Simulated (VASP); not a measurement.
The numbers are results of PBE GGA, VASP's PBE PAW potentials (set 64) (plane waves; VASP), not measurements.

The input files of a VASP run:

**INCAR**
```
SYSTEM=K2S
PREC=Accurate; ENCUT=480; LREAL=.False.
LASPH=.True.
EDIFF=1E-7; NELM=100; ALGO=Normal
ISMEAR=0; SIGMA=0.05
GGA=PE
IBRION=2; NSW=40; ISIF=3
EDIFFG=-0.01; PSTRESS=300
LWAVE=.False.; LCHARG=.False.
```

KPOINTS:
```
K-points
0
gamma
  6 6 6
0 0 0
```

### POSCAR
```
K2S
1.0
  0.0000000000   3.7297298228   3.7297298228
  3.7297298228   0.0000000000   3.7297298228
  3.7297298228   3.7297298228   0.0000000000
K S
2 1
Direct
  0.2500000000   0.2500000000   0.2500000000
  0.7500000000   0.7500000000   0.7500000000
  0.0000000000   0.0000000000   1.0000000000
```

POTCAR, in this order: K_sv S (PBE.64 set). Program: vasp_std.

The run wrote:

File OUTCAR:
```
 ion  position               nearest neighbor table
   1  0.250  0.250  0.250-   3 3.23   3 3.23   3 3.23   3 3.23   2 3.73   2 3.73   2 3.73   2 3.73
                             2 3.73   2 3.73
   2  0.750  0.750  0.750-   3 3.23   3 3.23   3 3.23   3 3.23   1 3.73   1 3.73   1 3.73   1 3.73
                             1 3.73   1 3.73
   3  0.000  0.000  0.000-   1 3.23   2 3.23   2 3.23   2 3.23   2 3.23   1 3.23   1 3.23   1 3.23
  LATTYP: Found a face centered cubic cell.
 ALAT       =     7.4594596456
 Subroutine PRICEL returns:
 Original cell was already a primitive cell.
 Subroutine GETGRP returns: Found 48 space group operations
The static configuration has the point symmetry O_h .
The dynamic configuration has the point symmetry O_h .
 Subroutine INISYM returns: Found 48 space group operations
 Subroutine IBZKPT returns following result:
 Found     16 irreducible k-points:

 Following reciprocal coordinates:
            Coordinates               Weight
  0.000000  0.000000  0.000000      1.000000
  0.166667  0.000000  0.000000      8.000000
  0.333333  0.000000  0.000000      8.000000
  0.500000  0.000000  0.000000      4.000000
  0.166667  0.166667  0.000000      6.000000
  0.333333  0.166667  0.000000     24.000000
...
```

OSZICAR:
```
       N       E                     dE             d eps       ncg     rms          rms(c)
DAV:   1     0.149687998729E+03    0.14969E+03   -0.10628E+04   512   0.121E+03
DAV:   2     0.282409073687E+01   -0.14686E+03   -0.14396E+03   560   0.330E+02
DAV:   3    -0.104788425688E+02   -0.13303E+02   -0.13284E+02   920   0.757E+01
DAV:   4    -0.108597108114E+02   -0.38087E+00   -0.38076E+00   744   0.118E+01
DAV:   5    -0.108722467843E+02   -0.12536E-01   -0.12536E-01   832   0.144E+00    0.517E+00
DAV:   6    -0.948300508149E+01    0.13892E+01   -0.42454E+00   616   0.866E+00    0.454E+00
DAV:   7    -0.940304114727E+01    0.79964E-01   -0.11161E+00   640   0.386E+00    0.361E+00
DAV:   8    -0.942079096535E+01   -0.17750E-01   -0.24023E-01   584   0.211E+00    0.548E-01
DAV:   9    -0.941476384344E+01    0.60271E-02   -0.70576E-02   664   0.913E-01    0.517E-01
DAV:  10    -0.942006917303E+01   -0.53053E-02   -0.78334E-03   528   0.413E-01    0.965E-02
DAV:  11    -0.942035599624E+01   -0.28682E-03   -0.23415E-03   664   0.173E-01    0.405E-02
DAV:  12    -0.942063143423E+01   -0.27544E-03   -0.10854E-03   528   0.122E-01    0.572E-02
DAV:  13    -0.942062111659E+01    0.10318E-04   -0.95080E-05   792   0.326E-02    0.230E-02
DAV:  14    -0.942061949798E+01    0.16186E-05   -0.18824E-05   600   0.137E-02    0.236E-03
DAV:  15    -0.942061959913E+01   -0.10115E-06   -0.59253E-07   608   0.435E-03    0.313E-03
DAV:  16    -0.942061976192E+01   -0.16279E-06   -0.18093E-07   448   0.201E-03    0.116E-03
DAV:  17    -0.942061981292E+01   -0.51001E-07   -0.63122E-08   584   0.110E-03
   1 F= 0.10009380E+02 E0= 0.10009380E+02  d E =0.100094E+02
       N       E                     dE             d eps       ncg     rms          rms(c)
DAV:   1    -0.184129188639E+03   -0.17471E+03   -0.54343E+03   520   0.760E+02    0.464E+02
DAV:   2    -0.299729511041E+02    0.15416E+03   -0.21306E+02   576   0.163E+02    0.651E+01
DAV:   3     0.270770846865E+01    0.32681E+02   -0.69160E+01   720   0.727E+01    0.106E+02
DAV:   4     0.881087453097E+01    0.61032E+01   -0.17912E+01   944   0.317E+01    0.402E+01
DAV:   5     0.880178750754E+01   -0.90870E-02   -0.20380E+00   904   0.843E+00    0.165E+01
DAV:   6     0.846437296421E+01   -0.33741E+00   -0.74673E-01   744   0.437E+00    0.531E+00
DAV:   7     0.842188739323E+01   -0.42486E-01   -0.10048E-01   960   0.200E+00    0.129E+00
DAV:   8     0.841693556829E+01   -0.49518E-02   -0.70278E-03   728   0.718E-01    0.386E-01
DAV:   9     0.841691283116E+01   -0.22737E-04   -0.13798E-03   816   0.315E-01    0.255E-01
DAV:  10     0.841694310163E+01    0.30270E-04   -0.18303E-04   760   0.130E-01    0.302E-02
DAV:  11     0.841694760450E+01    0.45029E-05   -0.13782E-05   720   0.355E-02    0.129E-02
DAV:  12     0.841694750105E+01   -0.10345E-06   -0.16424E-06   648   0.942E-03    0.756E-03
DAV:  13     0.841694866353E+01    0.11625E-05   -0.29807E-07   544   0.397E-03    0.303E-03
DAV:  14     0.841694877862E+01    0.11509E-06   -0.17949E-08   408   0.151E-03    0.234E-03
DAV:  15     0.841694873667E+01   -0.41947E-07   -0.36844E-09   376   0.589E-04
   2 F= 0.14747209E+02 E0= 0.14747209E+02  d E =0.473783E+01
       N       E                     dE             d eps       ncg     rms          rms(c)
DAV:   1    -0.455546867632E+02   -0.53972E+02   -0.12540E+03   568   0.344E+02    0.317E+02
DAV:   2    -0.238531707254E+02    0.21702E+02   -0.19601E+02   976   0.121E+02    0.117E+02
DAV:   3    -0.907157199929E+01    0.14782E+02   -0.31897E+01   840   0.366E+01    0.108E+02
DAV:   4    -0.745949069667E+01    0.16121E+01   -0.11412E+01   864   0.207E+01    0.733E+01
DAV:   5    -0.778892078441E+01   -0.32943E+00   -0.55962E+00   920   0.155E+01    0.192E+01
DAV:   6    -0.773358348206E+01    0.55337E-01   -0.36962E-01   960   0.371E+00    0.730E+00
DAV:   7    -0.770374431631E+01    0.29839E-01   -0.78592E-02   912   0.124E+00    0.132E+00
DAV:   8    -0.770166036648E+01    0.20839E-02   -0.11276E-02   960   0.500E-01    0.335E-01
DAV:   9    -0.770192850787E+01   -0.26814E-03   -0.56590E-04   624   0.156E-01    0.798E-02
DAV:  10    -0.770193038180E+01   -0.18739E-05   -0.49133E-05   664   0.455E-02    0.328E-02
DAV:  11    -0.770193218964E+01   -0.18078E-05   -0.18201E-05   720   0.260E-02    0.209E-02
DAV:  12    -0.770193681696E+01   -0.46273E-05   -0.23102E-06   664   0.907E-03    0.138E-02
DAV:  13    -0.770193788898E+01   -0.10720E-05   -0.76146E-07   536   0.709E-03    0.745E-03
DAV:  14    -0.770193786403E+01    0.24950E-07   -0.88086E-08   424   0.256E-03
   3 F= 0.47555707E+01 E0= 0.47555707E+01  d E =-.525381E+01
       N       E                     dE             d eps       ncg     rms          rms(c)
DAV:   1    -0.752581987723E+01    0.17612E+00   -0.92954E+00   632   0.324E+01    0.453E+00
DAV:   2    -0.727321609529E+01    0.25260E+00   -0.79346E-01   640   0.911E+00    0.176E+00
DAV:   3    -0.718713133107E+01    0.86085E-01   -0.27661E-01   792   0.478E+00    0.156E+00
DAV:   4    -0.719182666990E+01   -0.46953E-02   -0.31032E-02   704   0.110E+00    0.613E-01
DAV:   5    -0.719376839983E+01   -0.19417E-02   -0.86346E-03   904   0.463E-01    0.292E-01
DAV:   6    -0.719424091093E+01   -0.47251E-03   -0.35653E-04   720   0.142E-01    0.118E-01
DAV:   7    -0.719441119211E+01   -0.17028E-03   -0.39837E-04   904   0.119E-01    0.309E-02
DAV:   8    -0.719440649986E+01    0.46922E-05   -0.10615E-05   808   0.229E-02    0.917E-03
DAV:   9    -0.719440458574E+01    0.19141E-05   -0.47021E-06   904   0.113E-02    0.438E-03
DAV:  10    -0.719440462578E+01   -0.40041E-07   -0.29246E-07   432   0.355E-03
   4 F= 0.46389813E+01 E0= 0.46389813E+01  d E =-.537040E+01
       N       E                     dE             d eps       ncg     rms          rms(c)
DAV:   1    -0.699146637500E+01    0.20294E+00   -0.22073E+00   632   0.159E+01    0.218E+00
DAV:   2    -0.693285118060E+01    0.58615E-01   -0.19187E-01   672   0.447E+00    0.906E-01
DAV:   3    -0.691190581742E+01    0.20945E-01   -0.65160E-02   784   0.233E+00    0.812E-01
DAV:   4    -0.691321427135E+01   -0.13085E-02   -0.74418E-03   680   0.566E-01    0.269E-01
DAV:   5    -0.691360205552E+01   -0.38778E-03   -0.32465E-03   968   0.332E-01    0.132E-01
DAV:   6    -0.691364485831E+01   -0.42803E-04   -0.76865E-05   680   0.740E-02    0.800E-02
DAV:   7    -0.691370993344E+01   -0.65075E-04   -0.37714E-05   904   0.432E-02    0.154E-02
DAV:   8    -0.691370839055E+01    0.15429E-05   -0.20339E-06   624   0.152E-02    0.356E-03
DAV:   9    -0.691370830562E+01    0.84932E-07   -0.75124E-08   584   0.209E-03
   5 F= 0.46249953E+01 E0= 0.46249953E+01  d E =-.538438E+01
```

### OUTCAR
```
------------------------ aborting loop because EDIFF is reached ----------------------------------------
  FORCE on cell =-STRESS in cart. coord.  units (eV):
  Direction    XX          YY          ZZ          XY          YZ          ZX
  --------------------------------------------------------------------------------------
  Total       11.5635768     11.5635768     11.5635768      0.0000000      0.0000000      0.0000000
  in kB      300.6466906    300.6466906    300.6466906      0.0000000      0.0000000      0.0000000
  external PRESSURE =       0.6466906 kB  Pullay stress =     300.0000000 kB
  volume of cell :       61.62
      direct lattice vectors                 reciprocal lattice vectors
     0.000000000  3.135008937  3.135008937    -0.159489178  0.159489178  0.159489178
     3.135008937  0.000000000  3.135008937     0.159489178 -0.159489178  0.159489178
     3.135008937  3.135008937  0.000000000     0.159489178  0.159489178 -0.159489178
  FREE ENERGIE OF THE ION-ELECTRON SYSTEM (eV)
  ---------------------------------------------------
  free  energy   TOTEN  =        -6.9137083056 eV

  energy  without entropy=       -6.9137083056  energy(sigma->0) =       -6.91370831
  enthalpy is  TOTEN    =         4.6249953007 eV   P V=       11.5387036063

 reached required accuracy - stopping structural energy minimisation
```
(Selected blocks of OUTCAR.)

### CONTCAR
```
K2S
   1.00000000000000
     0.0000000000000000    3.1350089374218784    3.1350089374218784
     3.1350089374218784    0.0000000000000000    3.1350089374218784
     3.1350089374218784    3.1350089374218784    0.0000000000000000
  K               S
     2     1
Direct
     0.2500000000000000    0.2500000000000000    0.2500000000000000
     0.7500000000000000    0.7500000000000000    0.7500000000000000
     0.0000000000000000    0.0000000000000000    0.0000000000000000
```

File OUTCAR:
```
 val. band max:        2.2547097281   @ k =   0.5000   0.5000   0.0000

 cond. band min:       5.4025217903   @ k =   0.5000   0.5000   0.0000


 Fermi energy:         2.4681581115

 k-point     1 :       0.0000    0.0000    0.0000
  band No.  band energies     occupation
      1     -26.7394      2.00000
      2     -26.2170      2.00000
      3     -10.5161      2.00000
      4     -10.5161      2.00000
      5     -10.5161      2.00000
      6      -9.6919      2.00000
      7      -9.6919      2.00000
      8      -9.6919      2.00000
      9      -8.1232      2.00000
     10       1.0984      2.00000
     11       1.0984      2.00000
     12       1.0984      2.00000
     13       5.9151      0.00000
     14       7.0872      0.00000
     15       7.0872      0.00000
     16      11.4675      0.00000

 k-point     2 :       0.1667    0.0000    0.0000
  band No.  band energies     occupation
      1     -26.7016      2.00000
      2     -26.2494      2.00000
      3     -10.5466      2.00000
      4     -10.4779      2.00000
      5     -10.4779      2.00000
      6     -10.0579      2.00000
      7      -9.7645      2.00000
      8      -9.7645      2.00000
      9      -7.6903      2.00000
     10       1.0575      2.00000
     11       1.2461      2.00000
     12       1.2461      2.00000
     13       6.6398      0.00000
     14       7.3094      0.00000
     15       7.3094      0.00000
     16      10.3764      0.00000

 k-point     3 :       0.3333    0.0000    0.0000
  band No.  band energies     occupation
      1     -26.6005      2.00000
      2     -26.3396      2.00000
      3     -10.8242      2.00000
      4     -10.3632      2.00000
      5     -10.3632      2.00000
      6     -10.2832      2.00000
      7      -9.9473      2.00000
      8      -9.9473      2.00000
      9      -7.1354      2.00000
     10       1.2025      2.00000
     11       1.5651      2.00000
     12       1.5651      2.00000
     13       7.4020      0.00000
...
```

Energy and stress use the plane-wave basis of the starting cell.

The compound is K2S in the antifluorite structure. This run relaxes it under an external pressure of 30 GPa. Symmetry was kept, so distortions that lower it aren't found.
